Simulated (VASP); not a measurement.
OSZICAR of a VASP run on NaF:

File OSZICAR:
```
       N       E                     dE             d eps       ncg     rms          rms(c)
DAV:   1     0.586970894737E+03    0.58697E+03   -0.27780E+04   788   0.145E+03
DAV:   2     0.344687098580E+02   -0.55250E+03   -0.54031E+03   831   0.422E+02
DAV:   3    -0.363849268197E+02   -0.70854E+02   -0.70667E+02   729   0.171E+02
DAV:   4    -0.383810479773E+02   -0.19961E+01   -0.19921E+01   789   0.335E+01
DAV:   5    -0.384284671922E+02   -0.47419E-01   -0.47403E-01   750   0.475E+00    0.110E+01
DAV:   6    -0.342974496645E+02    0.41310E+01   -0.17667E+01   984   0.246E+01    0.385E+00
DAV:   7    -0.341655424669E+02    0.13191E+00   -0.47949E-01   991   0.479E+00    0.246E+00
DAV:   8    -0.339803923678E+02    0.18515E+00   -0.21390E-01   960   0.624E+00    0.349E-01
DAV:   9    -0.339377131531E+02    0.42679E-01   -0.11190E-01  1035   0.383E+00    0.321E-01
DAV:  10    -0.339181846392E+02    0.19529E-01   -0.33997E-02   938   0.300E+00    0.198E-01
DAV:  11    -0.339187122765E+02   -0.52764E-03   -0.16548E-02   854   0.147E+00    0.111E-01
DAV:  12    -0.339199443158E+02   -0.12320E-02   -0.56781E-03   990   0.125E+00    0.854E-02
DAV:  13    -0.339199090839E+02    0.35232E-04   -0.19826E-03   907   0.521E-01    0.401E-02
DAV:  14    -0.339211741482E+02   -0.12651E-02   -0.10860E-03   845   0.291E-01    0.396E-02
DAV:  15    -0.339221075139E+02   -0.93337E-03   -0.23125E-04   792   0.173E-01    0.981E-03
DAV:  16    -0.339227057920E+02   -0.59828E-03   -0.91682E-05   572   0.103E-01    0.118E-02
DAV:  17    -0.339227947192E+02   -0.88927E-04   -0.45356E-05   562   0.838E-02    0.865E-03
DAV:  18    -0.339228754774E+02   -0.80758E-04   -0.14678E-05   515   0.547E-02    0.477E-03
DAV:  19    -0.339229023996E+02   -0.26922E-04   -0.26077E-05   543   0.439E-02    0.674E-03
DAV:  20    -0.339229431614E+02   -0.40762E-04   -0.22914E-05   533   0.615E-02    0.624E-03
DAV:  21    -0.339229635145E+02   -0.20353E-04   -0.42808E-06   457   0.178E-02    0.630E-03
DAV:  22    -0.339229664595E+02   -0.29450E-05   -0.48309E-06   482   0.284E-02
   1 F= -.33922966E+02 E0= -.33922966E+02  d E =-.339230E+02
       N       E                     dE             d eps       ncg     rms          rms(c)
DAV:   1    -0.339234736206E+02   -0.51011E-03   -0.33957E-01   670   0.379E+00    0.565E-02
DAV:   2    -0.339240748886E+02   -0.60127E-03   -0.65284E-03   734   0.553E-01    0.269E-02
DAV:   3    -0.339240458731E+02    0.29015E-04   -0.82228E-05   718   0.910E-02    0.199E-02
DAV:   4    -0.339239895671E+02    0.56306E-04   -0.55093E-05   542   0.167E-01    0.543E-03
DAV:   5    -0.339239806259E+02    0.89411E-05   -0.36180E-05   579   0.940E-02
   2 F= -.33923981E+02 E0= -.33923981E+02  d E =-.101417E-02
       N       E                     dE             d eps       ncg     rms          rms(c)
DAV:   1    -0.339230751574E+02    0.91441E-03   -0.10463E+00   668   0.664E+00    0.101E-01
DAV:   2    -0.339249242900E+02   -0.18491E-02   -0.20263E-02   697   0.967E-01    0.480E-02
DAV:   3    -0.339248299073E+02    0.94383E-04   -0.28286E-04   882   0.176E-01    0.357E-02
DAV:   4    -0.339246536693E+02    0.17624E-03   -0.20262E-04   622   0.351E-01    0.104E-02
DAV:   5    -0.339246321019E+02    0.21567E-04   -0.14195E-04   738   0.196E-01    0.101E-02
DAV:   6    -0.339246546146E+02   -0.22513E-04   -0.50622E-05   632   0.537E-02    0.428E-03
DAV:   7    -0.339246713507E+02   -0.16736E-04   -0.41597E-05   521   0.186E-01    0.665E-03
DAV:   8    -0.339246817572E+02   -0.10406E-04   -0.15813E-05   512   0.307E-02    0.319E-03
DAV:   9    -0.339247089053E+02   -0.27148E-04   -0.71491E-06   476   0.575E-02    0.198E-03
DAV:  10    -0.339247210588E+02   -0.12153E-04   -0.42719E-06   466   0.331E-02    0.186E-03
DAV:  11    -0.339247364566E+02   -0.15398E-04   -0.32720E-06   467   0.344E-02    0.781E-04
DAV:  12    -0.339247397365E+02   -0.32799E-05   -0.14199E-06   501   0.875E-03
   3 F= -.33924740E+02 E0= -.33924740E+02  d E =-.177328E-02
```

Problem. Which electronic solver shows in the log?

Solution. It is blocked Davidson (ALGO = Normal, or the opening steps of other solvers). The INCAR had ALGO = Normal.

Problem. Can the final energy be trusted as converged?

Solution. The calculation finished and met its thresholds. It stopped with EDIFF = 1E-5, NELM = 100, NSW = 50 and EDIFFG = -0.03 after 3 ionic steps (PBE GGA, plane waves, VASP's PBE PAW potentials (set 64)).

The cell is a thin slab with vacuum, built from NaF (rock salt): (100) face.
